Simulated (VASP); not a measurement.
Computed with PBE GGA with D3 dispersion (Becke-Johnson damping), VASP's PBE PAW potentials (set 64) (plane waves; VASP).

Input for VASP

KPOINTS:
```
K-points
0
G
12 12 1
0 0 0
```

INCAR:
```
# general
SYSTEM   =  WS2 bilayer
PREC     =  Accurate
ENCUT    =  400
LREAL    =  .FALSE.
LASPH    =  .TRUE.
ISYM     =  0

# electronic loop
EDIFF    =  1E-6
NELM     =  100
ALGO     =  Normal   # blocked Davidson
LMAXMIX  =  6   # l cut-off of mixed one-centre charges

# smearing
ISMEAR   =  0   # Gaussian
SIGMA    =  0.05   # width (eV)

# functional
GGA      =  PE   # PBE
IVDW     =  12   # D3, Becke-Johnson

# ions
ISIF     =  2   # forces and stress, cell fixed

# output
LWAVE    =  .FALSE.
LCHARG   =  .FALSE.
LORBIT   =  11   # lm-projected
LVHAR    =  .TRUE.

# other
LDIPOL   =  .TRUE.
IDIPOL   =  3
DIPOL    =  0.5 0.5 0.5
```

POSCAR:
```
WS2 bilayer
3.2863050
  0.9999999649   0.0000000000   0.0000000000
 -0.4999999824   0.8660253663   0.0000000000
  0.0000000000   0.0000000000   7.6546196736
W S
2 4
Cart
  0.5000004824   0.2886748334   2.9121896354
 -0.0000005000   0.5773505329   4.7424300383
 -0.0000005000   0.5773505329   3.3778150560
 -0.0000005000   0.5773505329   2.4456281275
  0.5000004824   0.2886748334   5.2089915461
  0.5000004824   0.2886748334   4.2768046177
```

### KPOINTS_OPT
```
k-points along high-symmetry lines
15
Line-mode
Reciprocal
  0.000000   0.000000   0.000000 ! GAMMA
  0.500000   0.000000   0.000000 ! M

  0.500000   0.000000   0.000000 ! M
  0.333333   0.333333   0.000000 ! K

  0.333333   0.333333   0.000000 ! K
  0.000000   0.000000   0.000000 ! GAMMA
```

POTCAR, in this order: W_sv S (PBE.64 set). Program: vasp_std.

What VASP printed:

**OUTCAR**
```
 ion  position               nearest neighbor table
   1  0.667  0.333  0.380-   3 2.44   3 2.44   3 2.44   4 2.44   4 2.44   4 2.44
   2  0.333  0.667  0.620-   6 2.44   6 2.44   6 2.44   5 2.44   5 2.44   5 2.44
   3  0.333  0.667  0.441-   1 2.44   1 2.44   1 2.44
   4  0.333  0.667  0.319-   1 2.44   1 2.44   1 2.44
   5  0.667  0.333  0.681-   2 2.44   2 2.44   2 2.44
   6  0.667  0.333  0.559-   2 2.44   2 2.44   2 2.44
 Subroutine IBZKPT returns following result:
 Found     74 irreducible k-points:

 Following reciprocal coordinates:
            Coordinates               Weight
  0.000000  0.000000  0.000000      1.000000
  0.083333 -0.000000  0.000000      2.000000
  0.000000  0.083333  0.000000      2.000000
 -0.083333  0.083333  0.000000      2.000000
  0.166667 -0.000000  0.000000      2.000000
  0.000000  0.166667  0.000000      2.000000
 -0.166667  0.166667  0.000000      2.000000
  0.250000 -0.000000  0.000000      2.000000
  0.000000  0.250000  0.000000      2.000000
 -0.250000  0.250000  0.000000      2.000000
  0.333333 -0.000000  0.000000      2.000000
  0.000000  0.333333  0.000000      2.000000
 -0.333333  0.333333  0.000000      2.000000
...
```

File OSZICAR:
```
       N       E                     dE             d eps       ncg     rms          rms(c)
DAV:   1     0.422455796571E+03    0.42246E+03   -0.25187E+04  5732   0.120E+03
DAV:   2    -0.178510354147E+02   -0.44031E+03   -0.43211E+03  5915   0.328E+02
DAV:   3    -0.490904239840E+02   -0.31239E+02   -0.31035E+02  5612   0.863E+01
DAV:   4    -0.501457967967E+02   -0.10554E+01   -0.10531E+01  6089   0.165E+01
DAV:   5    -0.501753087654E+02   -0.29512E-01   -0.29489E-01  5776   0.282E+00    0.342E+01
DAV:   6    -0.474613288000E+02    0.27140E+01   -0.18325E+01  5343   0.233E+01    0.155E+01
DAV:   7    -0.472317258231E+02    0.22960E+00   -0.39547E+00  5508   0.941E+00    0.611E+00
DAV:   8    -0.471172493074E+02    0.11448E+00   -0.52181E-01  6339   0.429E+00    0.168E+00
DAV:   9    -0.471171397594E+02    0.10955E-03   -0.65129E-02  6305   0.128E+00    0.754E-01
DAV:  10    -0.471149669851E+02    0.21728E-02   -0.19965E-02  5939   0.870E-01    0.195E-01
DAV:  11    -0.471148014954E+02    0.16549E-03   -0.24693E-03  6029   0.297E-01    0.134E-01
DAV:  12    -0.471147313519E+02    0.70144E-04   -0.31375E-04  6138   0.107E-01    0.512E-02
DAV:  13    -0.471147325218E+02   -0.11699E-05   -0.97449E-05  5675   0.418E-02    0.164E-02
DAV:  14    -0.471147657107E+02   -0.33189E-04   -0.32929E-05  5096   0.250E-02    0.793E-03
DAV:  15    -0.471148123299E+02   -0.46619E-04   -0.12757E-05  4971   0.124E-02    0.111E-02
DAV:  16    -0.471148502844E+02   -0.37954E-04   -0.42149E-06  4718   0.748E-03    0.479E-03
DAV:  17    -0.471148841011E+02   -0.33817E-04   -0.56571E-06  4796   0.751E-03    0.485E-03
DAV:  18    -0.471148953935E+02   -0.11292E-04   -0.10797E-06  4103   0.426E-03    0.134E-03
DAV:  19    -0.471149079526E+02   -0.12559E-04   -0.10297E-06  3933   0.337E-03    0.183E-03
DAV:  20    -0.471149141225E+02   -0.61698E-05   -0.74628E-07  4012   0.282E-03    0.569E-04
DAV:  21    -0.471149210283E+02   -0.69058E-05   -0.14388E-07  3719   0.103E-03    0.402E-04
DAV:  22    -0.471149274927E+02   -0.64645E-05   -0.31878E-07  3808   0.105E-03    0.219E-04
DAV:  23    -0.471149292051E+02   -0.17123E-05   -0.53178E-08  3582   0.482E-04    0.212E-04
DAV:  24    -0.471149302159E+02   -0.10108E-05   -0.52421E-08  3492   0.381E-04    0.104E-04
DAV:  25    -0.471149304604E+02   -0.24452E-06   -0.14639E-08  3239   0.253E-04
   1 F= -.49175876E+02 E0= -.49175876E+02  d E =-.181765E-12
       N       E                     dE             ncg
```

File OUTCAR:
```
------------------------ aborting loop because EDIFF is reached ----------------------------------------
 Edisp (eV)   -2.06095
  FORCE on cell =-STRESS in cart. coord.  units (eV):
  Direction    XX          YY          ZZ          XY          YZ          ZX
  --------------------------------------------------------------------------------------
  Total      -7.48615    -7.48610    -0.04951     0.00004     0.00000    -0.00000
  in kB     -50.97897   -50.97865    -0.33713     0.00028     0.00000    -0.00000
  external pressure =      -34.10 kB  Pullay stress =        0.00 kB
  volume of cell :      235.28
      direct lattice vectors                 reciprocal lattice vectors
     3.286304884  0.000000000  0.000000000     0.304293130  0.175683722  0.000000000
    -1.643152442  2.846023491  0.000000000     0.000000000  0.351367444  0.000000000
     0.000000000  0.000000000 25.155414907     0.000000000  0.000000000  0.039752872
 POSITION                                       TOTAL-FORCE (eV/Angst)
 -----------------------------------------------------------------------------------
      1.64315      0.94867      9.57034        -0.000063      0.000036     -0.013192
     -0.00000      1.89735     15.58507         0.000063     -0.000036      0.013192
     -0.00000      1.89735     11.10053         0.000031     -0.000018      0.010882
     -0.00000      1.89735      8.03708         0.000031     -0.000018      0.002875
      1.64315      0.94867     17.11833        -0.000031      0.000018     -0.002879
      1.64315      0.94867     14.05488        -0.000031      0.000018     -0.010879
 -----------------------------------------------------------------------------------
    total drift:                               -0.000001     -0.000000     -0.000001
  FREE ENERGIE OF THE ION-ELECTRON SYSTEM (eV)
  ---------------------------------------------------
  free  energy   TOTEN  =       -49.1758764257 eV

  energy  without entropy=      -49.1758764257  energy(sigma->0) =      -49.17587643

 total charge

# of ion       s       p       d       tot
------------------------------------------
    1        2.313   6.295   3.311  11.919
    2        2.313   6.295   3.311  11.919
    3        1.358   2.347   0.000   3.705
    4        1.356   2.346   0.000   3.702
    5        1.356   2.346   0.000   3.702
    6        1.358   2.347   0.000   3.705
--------------------------------------------------
tot         10.054  21.976   6.623  38.653
```
(Selected blocks of OUTCAR.)

The cell holds a wide vacuum, so values per volume refer to the whole cell.

The cell is a sheet with vacuum, built from a generated structure.
